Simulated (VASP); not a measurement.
These are PBE GGA, VASP's PBE PAW potentials (set 64) (plane waves; VASP) values and carry that method's errors.

Input for VASP

POSCAR:
```
Cu, (111) planes slid
18.758110
  0.1360827397   0.0000000000   0.0000000000
 -0.0680413965   0.1178511055   0.0000000000
  0.0085051746   0.0049104627   1.0000000000
Cu
9
Cartesian
  0.0000000340   0.0000000196   0.0001000000
  0.0680413189   0.0392837558   0.1112110000
 -0.0000000678   0.0785673742   0.2223220000
  0.0000000100   0.0000000049   0.3334330000
  0.0680412949   0.0392837411   0.4445440000
  0.0000000527   0.0785673644   0.5556560000
 -0.0000000055  -0.0000000049   0.6667670000
  0.0680414154   0.0392837313   0.7778780000
  0.0000000287   0.0785673496   0.8889890000
```

**INCAR**
```
SYSTEM = Cu, (111) planes slid
PREC = Normal
ENCUT = 400
EDIFF = 1E-5
NELM = 100
ALGO = Normal
LREAL = Auto
LASPH = .TRUE.
ISMEAR = 1
SIGMA = 0.1
GGA = PE
LMAXMIX = 4
LWAVE = .TRUE.
LCHARG = .FALSE.
NELMIN = 4
SYMPREC = 1E-4
IBRION = 2
ISIF = 2
NSW = 0
EDIFFG = -0.03
```

File KPOINTS:
```
Automatic mesh
0
Gamma
14 14 2
0 0 0
```

POTCAR, in this order: Cu (PBE.64 set). Program: vasp_std.

Output

**OUTCAR**
```
 ion  position               nearest neighbor table
   1  1.000  1.000  0.000-   9 2.51   9 2.51   2 2.55   2 2.55   2 2.55   9 2.66
   2  0.657  0.329  0.111-   1 2.55   3 2.55   1 2.55   3 2.55   3 2.55   1 2.55
   3  0.315  0.657  0.222-   2 2.55   4 2.55   4 2.55   2 2.55   4 2.55   2 2.55
   4  0.972  0.986  0.333-   5 2.55   5 2.55   3 2.55   3 2.55   3 2.55   5 2.55
   5  0.630  0.315  0.445-   4 2.55   4 2.55   4 2.55   6 2.55   6 2.55   6 2.55
   6  0.287  0.644  0.556-   7 2.55   7 2.55   7 2.55   5 2.55   5 2.55   5 2.55
   7  0.944  0.972  0.667-   6 2.55   6 2.55   8 2.55   8 2.55   8 2.55   6 2.55
   8  0.602  0.301  0.778-   9 2.55   7 2.55   7 2.55   9 2.55   7 2.55   9 2.55
   9  0.259  0.630  0.889-   1 2.51   1 2.51   8 2.55   8 2.55   8 2.55   1 2.66
  LATTYP: Found a base centered monoclinic cell.
 ALAT       =     4.4213276826
 B/A-ratio  =     0.5773503722
 C/A-ratio  =     4.2428464797
 COS(beta)  =    -0.0098204550
 Subroutine PRICEL returns:
 Original cell was already a primitive cell.
 Subroutine GETGRP returns: Found  4 space group operations
The static configuration has the point symmetry C_1h.
 The point group associated with its full space group is C_2h.
The dynamic configuration has the point symmetry C_1h.
 Subroutine INISYM returns: Found  4 space group operations
 Subroutine IBZKPT returns following result:
 Found    114 irreducible k-points:

...
```

### OSZICAR
```
       N       E                     dE             d eps       ncg     rms          rms(c)
DAV:   1     0.858700277584E+03    0.85870E+03   -0.35377E+04 13756   0.248E+03
DAV:   2     0.762459085032E+02   -0.78245E+03   -0.76251E+03 13452   0.476E+02
DAV:   3    -0.372171475289E+02   -0.11346E+03   -0.10455E+03 13582   0.232E+02
DAV:   4    -0.415759954016E+02   -0.43588E+01   -0.43084E+01 14894   0.660E+01
DAV:   5    -0.416479702571E+02   -0.71975E-01   -0.71931E-01 15669   0.889E+00    0.230E+01
DAV:   6    -0.365273726978E+02    0.51206E+01   -0.87305E+01 14219   0.130E+02    0.113E+01
DAV:   7    -0.336058379272E+02    0.29215E+01   -0.14855E+01 14965   0.535E+01    0.123E+00
DAV:   8    -0.335754440855E+02    0.30394E-01   -0.49211E-01 19261   0.179E+01    0.162E+00
DAV:   9    -0.335461344369E+02    0.29310E-01   -0.23806E-01 17936   0.146E+01    0.109E+00
DAV:  10    -0.335327571056E+02    0.13377E-01   -0.36944E-02 16781   0.327E+00    0.665E-01
DAV:  11    -0.335278076795E+02    0.49494E-02   -0.11915E-02 15232   0.211E+00    0.370E-01
DAV:  12    -0.335259558062E+02    0.18519E-02   -0.11513E-02 14953   0.142E+00    0.425E-02
DAV:  13    -0.335260154369E+02   -0.59631E-04   -0.84580E-04 14957   0.528E-01    0.390E-02
DAV:  14    -0.335260149878E+02    0.44911E-06   -0.14934E-04 14963   0.418E-01    0.193E-02
DAV:  15    -0.335260052846E+02    0.97032E-05   -0.47950E-05 12136   0.164E-01
   1 F= -.33526005E+02 E0= -.33525954E+02  d E =-.153101E-03
```

**OUTCAR**
```
------------------------ aborting loop because EDIFF is reached ----------------------------------------
  FORCE on cell =-STRESS in cart. coord.  units (eV):
  Direction    XX          YY          ZZ          XY          YZ          ZX
  --------------------------------------------------------------------------------------
  Total        1.4370492      1.6263772      1.0997317     -0.1639634     -0.1018479     -0.1763916
  in kB       21.7509528     24.6165919     16.6453670     -2.4817242     -1.5415533     -2.6698357
  external PRESSURE =      21.0043039 kB  Pullay stress =       0.0000000 kB
  volume of cell :      105.85
      direct lattice vectors                 reciprocal lattice vectors
     2.552655000  0.000000000  0.000000000     0.391748983  0.226176477 -0.004442525
    -1.276328000  2.210664000  0.000000000     0.000000000  0.452352777 -0.002221261
     0.159541000  0.092111000 18.758110000     0.000000000  0.000000000  0.053310275
 POSITION                                       TOTAL-FORCE (eV/Angst)
 -----------------------------------------------------------------------------------
      1.27633      2.21066      0.00188        -0.092847     -0.053605      0.042271
      1.27633      0.73689      2.08611         0.006981      0.004031      0.001691
     -0.00000      1.47378      4.17034         0.000994      0.000574     -0.001157
      1.27633      2.21066      6.25457        -0.002358     -0.001361      0.000668
      1.27633      0.73689      8.33881         0.000000      0.000000      0.000000
      0.00000      1.47378     10.42306         0.002358      0.001361     -0.000668
      1.27633      2.21066     12.50729        -0.000994     -0.000574      0.001157
      1.27633      0.73689     14.59152        -0.006981     -0.004031     -0.001691
      0.00000      1.47377     16.67575         0.092847      0.053605     -0.042271
 -----------------------------------------------------------------------------------
    total drift:                                0.000787      0.000447      0.000847
  FREE ENERGIE OF THE ION-ELECTRON SYSTEM (eV)
  ---------------------------------------------------
  free  energy   TOTEN  =       -33.5260052846 eV

  energy  without entropy=      -33.5258521833  energy(sigma->0) =      -33.52595425
```
(Selected blocks of OUTCAR.)

### OUTCAR
```
 val. band max:        7.6055272325   @ k =   0.1429   0.5000   0.0000

 cond. band min:       7.6161005142   @ k =   0.0000   0.5000   0.5000


 Fermi energy:         7.6126889768

 k-point     1 :       0.0000    0.0000    0.0000
  band No.  band energies     occupation
      1      -1.7480      2.00000
      2      -1.3006      2.00000
      3      -1.2999      2.00000
      4      -0.0322      2.00000
      5      -0.0318      2.00000
      6       1.6275      2.00000
      7       1.6278      2.00000
      8       2.4695      2.00000
      9       2.4711      2.00000
     10       4.3379      2.00000
     11       4.3500      2.00000
     12       4.4799      2.00000
     13       4.5055      2.00000
     14       4.5695      2.00000
     15       4.5729      2.00000
     16       4.5808      2.00000
     17       4.5817      2.00000
     18       4.5826      2.00000
     19       4.5965      2.00000
     20       4.6020      2.00000
     21       4.6057      2.00000
     22       4.6177      2.00000
     23       4.6728      2.00000
     24       4.6762      2.00000
     25       4.6767      2.00000
     26       4.6814      2.00000
     27       4.6821      2.00000
     28       4.6924      2.00000
     29       4.6965      2.00000
     30       4.7007      2.00000
     31       4.7612      2.00000
     32       4.7667      2.00000
     33       4.7763      2.00000
     34       4.7765      2.00000
     35       5.3367      2.00000
     36       5.3931      2.00000
     37       5.4024      2.00000
     38       5.4111      2.00000
     39       5.4187      2.00000
     40       5.4341      2.00000
     41       5.4369      2.00000
     42       5.4455      2.00000
     43       5.4684      2.00000
     44       5.5067      2.00000
     45       5.6956      2.00000
     46       5.7176      2.00000
     47       5.7431      2.00000
     48       5.7450      2.00000
     49       5.9319      2.00000
     50       5.9602      2.00000
     51       5.9632      2.00000
...
```

The cell is a supercell, built from Cu (fcc).
